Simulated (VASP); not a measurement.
# FeSb (Fm-3m) in VASP: a series of runs

Runs on FeSb. Level: PBEsol. Tasks: single point.

Everything below comes from runs of VASP 6.6.1. Logs are shortened: lines on timing, memory, paths and dates and some standing lists are left out, and cuts for length are marked.

## 1. The cell of the first run

Symmetry: Fm-3m, No. 225, cubic system. The conventional cell has a = 5.195 Å, b = 5.195 Å, c = 5.195 Å, α = 90.00°, β = 90.00°, γ = 90.00°. Fe (site symmetry m-3m) has 6 Sb at 2.60 Å within 3.4 Å. Sb (site symmetry m-3m) has 6 Fe at 2.60 Å within 3.4 Å.

## 2. Single point, PBEsol, collinear spin, ferromagnetic start (volume scaled by 0.960)

File INCAR:

```
SYSTEM = FeSb
PREC = Accurate
ENCUT = 520
EDIFF = 1E-6
ISMEAR = 0
SIGMA = 0.05
LREAL = .FALSE.
LASPH = .TRUE.
NELM = 150
ALGO = Normal
ISIF = 2
LWAVE = .FALSE.
LCHARG = .TRUE.
ISPIN = 2
MAGMOM = 2.5 0
LORBIT = 11
LMAXMIX = 4
GGA = PS
LELF = .TRUE.
LVHAR = .TRUE.
NBANDS = 18
```

File KPOINTS:

```
Automatic mesh
0
G
  10 10 10
  0 0 0
```

File POSCAR:

```
FeSb
1.0
    0.0000000000      2.5975447626      2.5975447626
    2.5975447626      0.0000000000      2.5975447626
    2.5975447626      2.5975447626      0.0000000000
Fe Sb
1 1
Direct
    0.5000000000      0.5000000000      0.5000000000
    0.0000000000      0.0000000000      0.0000000000
```

Potentials or basis: VASP PAW PBE potentials, release 64 (Fe, Sb).

Command:

```
$ cat potpaw_PBE.64/Fe/POTCAR potpaw_PBE.64/Sb/POTCAR > POTCAR
$ mpirun -np 1 vasp_std > vasp.out
```

OUTCAR:

```text
SYSTEM = FeSb
   PREC = Accurate
   ENCUT = 520
   EDIFF = 1E-6
   ISMEAR = 0
   LREAL = .FALSE.
   LASPH = .TRUE.
   NELM = 150
   ISIF = 2
   ISPIN = 2
   LORBIT = 11
   GGA = PS

 ion  position               nearest neighbor table
   1  0.500  0.500  0.500-   2 2.60   2 2.60   2 2.60   2 2.60   2 2.60   2 2.60
   2  0.000  0.000  0.000-   1 2.60   1 2.60   1 2.60   1 2.60   1 2.60   1 2.60

  LATTYP: Found a face centered cubic cell.
 ALAT       =     5.1950895252

  Lattice vectors:

 A1 = (   0.0000000000,   2.5975447626,   2.5975447626)
 A2 = (   2.5975447626,   0.0000000000,   2.5975447626)
 A3 = (   2.5975447626,   2.5975447626,   0.0000000000)

Analysis of symmetry for initial positions (statically):
=====================================================================
 Subroutine PRICEL returns:
 Original cell was already a primitive cell.

 Routine SETGRP: Setting up the symmetry group for a
 face centered cubic supercell.

 Subroutine GETGRP returns: Found 48 space group operations
 (whereof 48 operations were pure point group operations)
 out of a pool of 48 trial point group operations.

The static configuration has the point symmetry O_h .

Analysis of symmetry for dynamics (positions and initial velocities):
=====================================================================
 Subroutine PRICEL returns:
 Original cell was already a primitive cell.

 Routine SETGRP: Setting up the symmetry group for a
 face centered cubic supercell.

 Subroutine GETGRP returns: Found 48 space group operations
 (whereof 48 operations were pure point group operations)
 out of a pool of 48 trial point group operations.

The dynamic configuration has the point symmetry O_h .

Analysis of structural, dynamic, and magnetic symmetry:
=====================================================================
 Subroutine PRICEL returns:
 Original cell was already a primitive cell.

 Routine SETGRP: Setting up the symmetry group for a
 face centered cubic supercell.

 Subroutine GETGRP returns: Found 48 space group operations
 (whereof 48 operations were pure point group operations)
 out of a pool of 48 trial point group operations.

The overall configuration has the point symmetry O_h .

 Subroutine INISYM returns: Found 48 space group operations
 (whereof 48 operations are pure point group operations),
 and found     1 'primitive' translations

----------------------------------------------------------------------------------------

                                     Primitive cell

  volume of cell :      35.0525

  direct lattice vectors                    reciprocal lattice vectors
     0.000000000  2.597544763  2.597544763    -0.192489464  0.192489464  0.192489464
     2.597544763  0.000000000  2.597544763     0.192489464 -0.192489464  0.192489464
     2.597544763  2.597544763  0.000000000     0.192489464  0.192489464 -0.192489464

  length of vectors
     3.673483032  3.673483032  3.673483032     0.333401532  0.333401532  0.333401532

  position of ions in fractional coordinates (direct lattice)
     0.500000000  0.500000000  0.500000000
     0.000000000  0.000000000  0.000000000

  ion indices of the primitive-cell ions
   primitive index   ion index
                 1           1
                 2           2

----------------------------------------------------------------------------------------

 KPOINTS: Automatic mesh

Automatic generation of k-mesh.
 Grid dimensions read from file:
 generate k-points for:   10   10   10

 Generating k-lattice:

  Cartesian coordinates                     Fractional coordinates (reciprocal lattice)
    -0.019248946  0.019248946  0.019248946     0.100000000  0.000000000  0.000000000
     0.019248946 -0.019248946  0.019248946     0.000000000  0.100000000  0.000000000
     0.019248946  0.019248946 -0.019248946     0.000000000  0.000000000  0.100000000

  Length of vectors
     0.033340153  0.033340153  0.033340153

  Shift w.r.t. Gamma in fractional coordinates (k-lattice)
     0.000000000  0.000000000  0.000000000

 Subroutine IBZKPT returns following result:
 ===========================================

 Found     47 irreducible k-points:

 Following reciprocal coordinates:
            Coordinates               Weight
  0.000000  0.000000  0.000000      1.000000
  0.100000  0.000000  0.000000      8.000000
  0.200000  0.000000  0.000000      8.000000
  0.300000  0.000000  0.000000      8.000000
  0.400000  0.000000  0.000000      8.000000
  0.500000  0.000000  0.000000      4.000000
[... 16 lines left out ...]
  0.300000  0.300000  0.000000      6.000000
  0.400000  0.300000  0.000000     24.000000
 [... further k-points ...]
   k-points           NKPTS =     47   k-points in BZ     NKDIM =     47   number of bands    NBANDS=     18
   number of dos      NEDOS =    301   number of ions     NIONS =      2
   total plane-waves  NPLWV =  21952
   dimension x,y,z NGX =    28 NGY =   28 NGZ =   28
   dimension x,y,z NGXF=    56 NGYF=   56 NGZF=   56
   ions per type =               1   1
   NGX,Y,Z   is equivalent  to a cutoff of  12.67, 12.67, 12.67 a.u.
   NGXF,Y,Z  is equivalent  to a cutoff of  25.34, 25.34, 25.34 a.u.
 SYSTEM =  FeSb
   PREC   = accura    normal or accurate (medium, high low for compatibility)
   ISTART =      0    job   : 0-new  1-cont  2-samecut
   ICHARG =      2    charge: 1-file 2-atom 10-const
   ISPIN  =      2    spin polarized calculation?
   LNONCOLLINEAR =      F non collinear calculations
   LSORBIT =      F    spin-orbit coupling
   LASPH  =      T    aspherical Exc in radial PAW
   ENCUT  =  520.0 eV  38.22 Ry    6.18 a.u.   6.83  6.83  6.83*2*pi/ulx,y,z
   NELM   =    150;   NELMIN=  2; NELMDL= -5     # of ELM steps
   EDIFF  = 0.1E-05   stopping-criterion for ELM
   LREAL  =      F    real-space projection
   EDIFFG = 0.1E-04   stopping-criterion for IOM
   NSW    =      0    number of steps for IOM
   IBRION =     -1    ionic relax: 0-MD 1-quasi-New 2-CG
   NFREE  =      0    steps in history (QN), initial steepest desc. (CG)
   ISIF   =      2    stress and relaxation
   ISYM   =      2    0-nonsym 1-usesym 2-fastsym
   POTIM  = 0.5000    time-step for ionic-motion
   TEBEG  =    0.0;   TEEND  =   0.0 temperature during run
   PSTRESS=    0.0 pullay stress
   NELECT =      13.0000    total number of electrons
   NUPDOWN=      -1.0000    fix difference up-down
   EMIN   =  10.00;   EMAX   =-10.00  energy-range for DOS
   EFERMI =   0.00;   METHOD = LEGACY
   ISMEAR =     0;   SIGMA  =   0.05  broadening in eV -4-tet -1-fermi 0-gaus
   EFERMI_NEDOS =   21; number of points for ismear=-14 and -15
   IALGO  =     38    algorithm
   IMIX   =      4    mixing-type and parameters
     AMIX     =   0.40;   BMIX     =  1.00
     AMIX_MAG =   1.60;   BMIX_MAG =  1.00
  volume/ion in A,a.u.               =      17.53       118.27
  Fermi-wavevector in a.u.,A,eV,Ry     =   1.176205  2.222705 18.823082  1.383457
  Thomas-Fermi vector in A             =   2.312572
   LORBIT       =     11    0 simple, 1 ext, 2 COOP (PROOUT), +10 PAW based schemes
   GGA     = PS    functional components
   LHFCALC =     F    Hartree Fock is set to
   AEXX    =    0.0000 exact exchange contribution
   IVDW    =     0    specifies the selected vdW correction
   LEPSILON=     F    determine dielectric tensor
   LRPA    =     F    only Hartree local field effects (RPA)
 spin polarized calculation
 Gauss-broadening in eV      SIGMA  =   0.05
  energy-cutoff  :      520.00
  volume of cell :       35.05
 maximum number of plane-waves:       960
   NGX = 13   NGY = 13   NGZ = 13

 number of electron      12.9999994 magnetization       2.0483807

 Free energy of the ion-electron system (eV)
  ---------------------------------------------------
  ext. energy  EPLUGINS =         0.00000000
  ---------------------------------------------------
  free energy    TOTEN  =       -12.62113340 eV

  energy without entropy =      -12.61506150  energy(sigma->0) =      -12.61809745

 E-fermi :   8.5585     XC(G=0): -11.6118

 val. band max:        8.5529722113   @ k =  -0.3000   0.3000   0.1000
 cond. band min:       8.5626177778   @ k =  -0.4000   0.4000   0.0000
 fundamental gap:      0.0096455665
 Fermi energy:         8.5585383316

 spin component 1

 k-point     1 :       0.0000    0.0000    0.0000
  band No.  band energies     occupation
      1      -4.1630      1.00000
      2       6.1260      1.00000
      3       6.1260      1.00000
      4       6.1260      1.00000
      5       6.3344      1.00000
      6       6.3344      1.00000
[... 10 lines left out ...]
     17      19.6997      0.00000
     18      21.8571      0.00000
[... 463 lines left out ...]
 k-point    24 :       0.4000    0.3000    0.0000
  band No.  band energies     occupation
      1      -1.7313      1.00000
      2       3.7237      1.00000
      3       5.3623      1.00000
      4       5.9903      1.00000
      5       6.3209      1.00000
      6       6.6502      1.00000
[... 10 lines left out ...]
     17      25.1224      0.00000
     18      26.4750      0.00000

 [... further k-points ...]

 spin component 2

 k-point     1 :       0.0000    0.0000    0.0000
  band No.  band energies     occupation
      1      -4.0972      1.00000
      2       7.8557      1.00000
      3       7.8557      1.00000
      4       7.8557      1.00000
      5       7.9692      1.00000
      6       7.9692      1.00000
[... 10 lines left out ...]
     17      20.1080      0.00000
     18      22.1949      0.00000
[... 463 lines left out ...]
 k-point    24 :       0.4000    0.3000    0.0000
  band No.  band energies     occupation
      1      -1.6656      1.00000
      2       4.1257      1.00000
      3       6.2873      1.00000
      4       6.9846      1.00000
      5       7.6581      1.00000
      6       8.4175      0.99997
[... 10 lines left out ...]
     17      25.3302      0.00000
     18      26.5221      0.00000

 [... further k-points ...]
[... 5 lines left out ...]
  --------------------------------------------------------------------------------------
  -------------------------------------------------------------------------------------
  Total        0.6695176      0.6695176      0.6695176      0.0000000      0.0000000      0.0000000
  in kB       30.6022582     30.6022582     30.6022582      0.0000000      0.0000000      0.0000000
  external PRESSURE =      30.6022582 kB  Pullay stress =       0.0000000 kB

 VOLUME and BASIS-vectors are now :
 -----------------------------------------------------------------------------
  energy-cutoff  :      520.00
  volume of cell :       35.05
      direct lattice vectors                 reciprocal lattice vectors
     0.000000000  2.597544763  2.597544763    -0.192489464  0.192489464  0.192489464
     2.597544763  0.000000000  2.597544763     0.192489464 -0.192489464  0.192489464
     2.597544763  2.597544763  0.000000000     0.192489464  0.192489464 -0.192489464

 POSITION                                       TOTAL-FORCE (eV/Angst)
 -----------------------------------------------------------------------------------
      2.59754      2.59754      2.59754        -0.000000      0.000000      0.000000
      0.00000      0.00000      0.00000         0.000000     -0.000000     -0.000000
 -----------------------------------------------------------------------------------
    total drift:                                0.000000      0.000000      0.000000

  FREE ENERGIE OF THE ION-ELECTRON SYSTEM (eV)
  ---------------------------------------------------
  free  energy   TOTEN  =       -12.6211333971 eV

  energy  without entropy=      -12.6150614954  energy(sigma->0) =      -12.61809745

 total charge

# of ion       s       p       d       tot
------------------------------------------
    1        0.412   0.387   6.413   7.211
    2        1.131   1.315   0.072   2.517
--------------------------------------------------
tot          1.543   1.701   6.485   9.729

 magnetization (x)

# of ion       s       p       d       tot
------------------------------------------
    1        0.067   0.027   1.975   2.069
    2        0.011  -0.053   0.003  -0.039
--------------------------------------------------
tot          0.078  -0.026   1.978   2.030
```

Wall time 28 s (1 thread of Intel Xeon 6975P-C (Granite Rapids), shared host); peak memory 0.2 GiB.

Results:

```
Free energy                                           : -12.6211 eV
Pressure                                              : 3.1 GPa
Net moment                                            : 2.05 μB per cell
Site moments                                          : Fe +2.07; Sb -0.04 μB
Valence electrons inside the program's atomic spheres : Fe 7.21; Sb 2.52
```

Caveat: the PAW data sets were made with another functional, which shifts forces and pressure a little; spin-orbit coupling is left out, which moves the levels of the heavy elements; a cell with one magnetic atom can't hold antiferromagnetic order, which such compounds often take.

[end of part 1 of 2]
